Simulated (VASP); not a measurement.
PbS2:

```
Pb S
1.0
     6.20159    0.00000    0.00000
     0.00000    6.20159    0.00000
     0.00000    0.00000    4.09305
Pb S
2 4
Direct
  0.00000 0.00000 0.00000
  0.50000 0.50000 0.50000
  0.30500 0.30500 0.00000
  0.19500 0.80500 0.50000
  0.80500 0.19500 0.50000
  0.69500 0.69500 0.00000
```

| Item | Value |
| --- | --- |
| Program | VASP 6.6.1 |
| Task | relaxation of cell and atoms |
| Functional | PBEsol |
| Potentials or basis | VASP PAW PBE potentials, release 64 (Pb_d, S) |
| Cutoff | 500 eV |
| k mesh | 4 × 4 × 6 |
| Occupations | fermi-dirac, width 0.03 eV |
| Spin | no spin polarisation |

At the start: pressure -0.4 GPa; volume 26.24 Å³/atom.

**Question.** How do energy, volume and symmetry change on relaxing?

**Answer.** Over 7 steps the energy falls by 2.1 meV/atom and the volume is 26.17 Å³/atom (-0.3 %); space group P4_2/mnm (No. 136, to 0.1 Å) before and after.

The path:
```
step  energy change (eV)  largest force (eV/Å)  pressure (GPa)  volume (Å³)
   1              0.0000                0.0103           -0.43       157.42
   2             -0.0047                0.0187            0.20       155.80
   3             -0.0048                0.0217            0.27       155.63
   4             -0.0080                0.0173            0.21       155.93
   5             -0.0125                0.0109            0.03       156.81
   6             -0.0125                0.0130            0.02       156.85
   7             -0.0126                0.0061           -0.02       157.00
```

Final structure:
```
Pb S
1.0
     6.27940    0.00000    0.00000
     0.00000    6.27940    0.00000
     0.00000    0.00000    3.98171
Pb S
2 4
Direct
  0.00000 0.00000 0.00000
  0.50000 0.50000 0.50000
  0.30478 0.30478 0.00000
  0.19522 0.80478 0.50000
  0.80478 0.19522 0.50000
  0.69522 0.69522 0.00000
```

Caveat: the structure was generated, so it needn't be the stable form of PbS2; the PAW data sets were made with another functional, which shifts forces and pressure a little.

Run time: the PBEsol cell relaxation behind this (6 atoms in its input) needed 13 min on one MPI rank of virtual AMD Turin. Command: `mpirun -np 1 vasp_std > vasp.out`. The host was shared with other jobs, which can slow a run.
